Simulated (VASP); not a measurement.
Level of theory: PBE GGA with D3 dispersion (Becke-Johnson damping), VASP's PBE PAW potentials (set 64) (plane waves; VASP).

The input files of a VASP run:

POSCAR:
```
InAs
1
    0.0000000000     3.0570875758     3.0570875758
    3.0570875758     0.0000000000     3.0570875758
    3.0570875758     3.0570875758     0.0000000000
In As
1 1
Direct
  0.0000000000   0.0000000000   0.0000000000
  0.2500000000   0.2500000000   0.2500000000
```

### KPOINTS
```
k-points along high-symmetry lines
15
Line-mode
Reciprocal
  0.000000   0.000000   0.000000 ! GAMMA
 -0.500000  -0.500000   0.000000 ! X

 -0.500000  -0.500000   0.000000 ! X
 -0.375000  -0.375000   0.250000 ! U

 -0.375000  -0.000000   0.375000 ! K
  0.000000   0.000000   0.000000 ! GAMMA

  0.000000   0.000000   0.000000 ! GAMMA
 -0.000000  -0.000000   0.500000 ! L

 -0.000000  -0.000000   0.500000 ! L
 -0.500000  -0.250000   0.250000 ! W

 -0.500000  -0.250000   0.250000 ! W
 -0.500000  -0.500000   0.000000 ! X
```

INCAR:
```
ALGO  =  Normal
EDIFF  =  1E-7
ENCUT  =  520
GGA  =  PE
ICHARG  =  11
ISMEAR  =  0
IVDW  =  12
LASPH  =  .TRUE.
LCHARG  =  .FALSE.
LMAXMIX  =  4
LORBIT  =  11
LREAL  =  .FALSE.
LWAVE  =  .FALSE.
NELM  =  100
PREC  =  Accurate
SIGMA  =  0.05
SYSTEM  =  InAs
```

POTCAR, in this order: In_d As (PBE.64 set). Program: vasp_std. Read from the step before: CHGCAR.

Output

### OSZICAR
```
       N       E                     dE             d eps       ncg     rms          rms(c)
DAV:   1     0.113718753166E+03    0.11372E+03   -0.85050E+03  2350   0.147E+03
DAV:   2     0.189653558752E+01   -0.11182E+03   -0.10870E+03  2435   0.326E+02
DAV:   3    -0.625555244345E+01   -0.81521E+01   -0.80173E+01  3060   0.907E+01
DAV:   4    -0.647570454532E+01   -0.22015E+00   -0.21915E+00  2745   0.167E+01
DAV:   5    -0.648506673920E+01   -0.93622E-02   -0.93606E-02  3411   0.299E+00
DAV:   6    -0.648532935085E+01   -0.26261E-03   -0.26261E-03  3017   0.420E-01
DAV:   7    -0.648533673299E+01   -0.73821E-05   -0.73823E-05  3421   0.729E-02
DAV:   8    -0.648533685451E+01   -0.12151E-06   -0.12117E-06  2906   0.910E-03
DAV:   9    -0.648533685589E+01   -0.13888E-08   -0.16724E-08  1885   0.142E-03
   1 F= -.71082895E+01 E0= -.71067351E+01  d E =-.310880E-02
```

### OUTCAR
```
 val. band max:        4.1775053620   @ k =   0.0000   0.0000   0.0000

 cond. band min:       4.4529991229   @ k =   0.0000   0.0000   0.0357



 k-point     1 :       0.0000    0.0000    0.0000
  band No.  band energies     occupation
      1     -10.1491      2.00000
      2     -10.1491      2.00000
      3     -10.1491      2.00000
      4     -10.0365      2.00000
      5     -10.0365      2.00000
      6      -7.4746      2.00000
      7       3.8132      2.00000
      8       4.1775      1.46275
      9       4.1775      1.46275
     10       4.1775      1.46275
     11       8.0703      0.00000
     12       8.0703      0.00000
     13       8.0703      0.00000

 k-point     2 :      -0.0357   -0.0357    0.0000
  band No.  band energies     occupation
      1     -10.1516      2.00000
      2     -10.1483      2.00000
      3     -10.1483      2.00000
      4     -10.0368      2.00000
      5     -10.0363      2.00000
      6      -7.4577      2.00000
      7       3.4421      2.00000
      8       4.1283      1.95531
      9       4.1283      1.95531
     10       4.5493      0.00000
     11       7.9984      0.00000
     12       8.1381      0.00000
     13       8.1381      0.00000

 k-point     3 :      -0.0714   -0.0714    0.0000
  band No.  band energies     occupation
      1     -10.1590      2.00000
      2     -10.1457      2.00000
      3     -10.1457      2.00000
      4     -10.0378      2.00000
      5     -10.0355      2.00000
      6      -7.4076      2.00000
      7       2.9395      2.00000
      8       3.9916      2.00000
      9       3.9916      2.00000
     10       5.0513      0.00000
     11       7.8078      0.00000
     12       8.3307      0.00000
     13       8.3307      0.00000

 k-point     4 :      -0.1071   -0.1071    0.0000
  band No.  band energies     occupation
      1     -10.1704      2.00000
      2     -10.1416      2.00000
      3     -10.1416      2.00000
      4     -10.0394      2.00000
...
```

The density is held fixed in this step, so its total energy and stress have no physical meaning. Unless said otherwise, spin-orbit coupling is left out, though it shifts the bands of the heavy elements here.

The compound is InAs in the zinc blende structure. It was relaxed first. The band edges printed in OUTCAR don't bound a real gap: bands 8 to 10 touch at Γ and are partly filled there, so the gap is zero at this level. The s-like conduction level has sunk below them, to 3.8132 eV (band 7). Real InAs is a semiconductor with a small direct gap, which PBE misses.
